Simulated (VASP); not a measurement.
Calculation: PBEsol GGA, VASP's PBE PAW potentials (set 64) (plane waves; VASP).

VASP input:

**INCAR**
```
GGA = PS
LREAL = .False.   ! projection in real space or not
EDIFFG = -0.02
ALGO = Normal
ISMEAR = 1   ! Methfessel-Paxton
ISIF = 3   ! ions, shape and volume
ENCUT = 620   ! plane-wave cut-off (eV)
LCHARG = .False.
LASPH = .True.   ! aspherical one-centre terms
LMAXMIX = 4   ! l cut-off of mixed one-centre charges
NSW = 40   ! most ionic steps
IBRION = 2   ! conjugate gradients
SIGMA = 0.1
SYSTEM = SnO
PREC = Accurate
EDIFF = 1E-6
NELM = 100   ! most electronic steps
LWAVE = .False.
```

**POSCAR**
```
SnO
1.0
  3.0811183687   0.0000000000   0.0000000000
  0.0000000000   3.0811183687   0.0000000000
  0.0000000000   0.0000000000   3.0811183687
Sn O
1 1
direct
  0.0000000000   0.0000000000   0.0000000000
  0.5000000000   0.5000000000   0.5000000000
```

KPOINTS:
```
Automatic mesh
0
Gamma
12 12 12
0 0 0
```

POTCAR, in this order: Sn_d O (PBE.64 set). Program: vasp_std.

What VASP printed:

OSZICAR:
```
       N       E                     dE             d eps       ncg     rms          rms(c)
DAV:   1     0.158062419201E+03    0.15806E+03   -0.12001E+04  2398   0.248E+03
DAV:   2     0.253194754784E+01   -0.15553E+03   -0.15076E+03  2538   0.482E+02
DAV:   3    -0.119140862154E+02   -0.14446E+02   -0.14227E+02  2772   0.124E+02
DAV:   4    -0.122395613105E+02   -0.32548E+00   -0.32528E+00  2592   0.199E+01
DAV:   5    -0.122481395631E+02   -0.85783E-02   -0.85781E-02  3080   0.325E+00    0.724E+00
DAV:   6    -0.108822859374E+02    0.13659E+01   -0.10489E+01  3110   0.482E+01    0.460E+00
DAV:   7    -0.106645255042E+02    0.21776E+00   -0.14634E+00  2708   0.847E+00    0.130E+00
DAV:   8    -0.106373679417E+02    0.27158E-01   -0.15465E-01  2522   0.369E+00    0.270E-01
DAV:   9    -0.106367010441E+02    0.66690E-03   -0.59117E-03  2652   0.700E-01    0.782E-02
DAV:  10    -0.106367029534E+02   -0.19093E-05   -0.54592E-04  2874   0.439E-01    0.241E-02
DAV:  11    -0.106366957293E+02    0.72241E-05   -0.16938E-04  2914   0.234E-01    0.237E-02
DAV:  12    -0.106366841772E+02    0.11552E-04   -0.30768E-05  3002   0.865E-02    0.354E-03
DAV:  13    -0.106366843815E+02   -0.20435E-06   -0.26341E-06  2034   0.170E-02
   1 F= -.10636684E+02 E0= -.10636668E+02  d E =-.106367E+02
```

OUTCAR:
```
------------------------ aborting loop because EDIFF is reached ----------------------------------------
  FORCE on cell =-STRESS in cart. coord.  units (eV):
  Direction    XX          YY          ZZ          XY          YZ          ZX
  --------------------------------------------------------------------------------------
  Total       -0.0220104     -0.0220104     -0.0220104      0.0000000     -0.0000000      0.0000000
  in kB       -1.2056289     -1.2056289     -1.2056289      0.0000000     -0.0000000      0.0000000
  external PRESSURE =      -1.2056289 kB  Pullay stress =       0.0000000 kB
  volume of cell :       29.25
      direct lattice vectors                 reciprocal lattice vectors
     3.081118369  0.000000000  0.000000000     0.324557476  0.000000000  0.000000000
     0.000000000  3.081118369  0.000000000     0.000000000  0.324557476  0.000000000
     0.000000000  0.000000000  3.081118369     0.000000000  0.000000000  0.324557476
 POSITION                                       TOTAL-FORCE (eV/Angst)
 -----------------------------------------------------------------------------------
      0.00000      0.00000      0.00000         0.000000      0.000000      0.000000
      1.54056      1.54056      1.54056         0.000000      0.000000      0.000000
 -----------------------------------------------------------------------------------
    total drift:                                0.000000      0.000000      0.000000
  FREE ENERGIE OF THE ION-ELECTRON SYSTEM (eV)
  ---------------------------------------------------
  free  energy   TOTEN  =       -10.6366843815 eV

  energy  without entropy=      -10.6366351817  energy(sigma->0) =      -10.63666798

 reached required accuracy - stopping structural energy minimisation
```
(Selected blocks of OUTCAR.)

OUTCAR:
```
 val. band max:        8.6301717848   @ k =   0.5000   0.0833   0.0833

 cond. band min:       8.7076950878   @ k =   0.5000   0.4167   0.4167


 Fermi energy:         8.6551464003

 k-point     1 :       0.0000    0.0000    0.0000
  band No.  band energies     occupation
      1     -13.0850      2.00000
      2     -13.0850      2.00000
      3     -12.6788      2.00000
      4     -12.6788      2.00000
      5     -12.6788      2.00000
      6      -9.6617      2.00000
      7       1.0682      2.00000
      8       5.8887      2.00000
      9       5.8887      2.00000
     10       5.8887      2.00000
     11      16.5731      0.00000
     12      16.5731      0.00000
     13      16.8383      0.00000
     14      16.8383      0.00000

 k-point     2 :       0.0833    0.0000    0.0000
  band No.  band energies     occupation
      1     -13.0837      2.00000
      2     -13.0654      2.00000
      3     -12.6858      2.00000
      4     -12.6858      2.00000
      5     -12.6782      2.00000
      6      -9.6157      2.00000
      7       0.9639      2.00000
      8       5.9176      2.00000
      9       5.9371      2.00000
     10       5.9371      2.00000
     11      15.1245      0.00000
     12      16.6563      0.00000
     13      16.7919      0.00000
     14      16.7919      0.00000

 k-point     3 :       0.1667    0.0000    0.0000
  band No.  band energies     occupation
      1     -13.0802      2.00000
      2     -13.0118      2.00000
      3     -12.7051      2.00000
      4     -12.7051      2.00000
      5     -12.6765      2.00000
      6      -9.4858      2.00000
      7       0.6732      2.00000
      8       6.0266      2.00000
      9       6.0727      2.00000
     10       6.0727      2.00000
     11      13.5694      0.00000
     12      16.6512      0.00000
     13      16.6512      0.00000
     14      16.9067      0.00000

 k-point     4 :       0.2500    0.0000    0.0000
  band No.  band energies     occupation
...
```

Unless said otherwise, spin-orbit coupling is left out, though it shifts the bands of the heavy elements here.

The structure was generated: SnO was put into the CsCl type type (Pm-3m), which need not be its known phase. It was relaxed first, which changed the volume by +55 %.
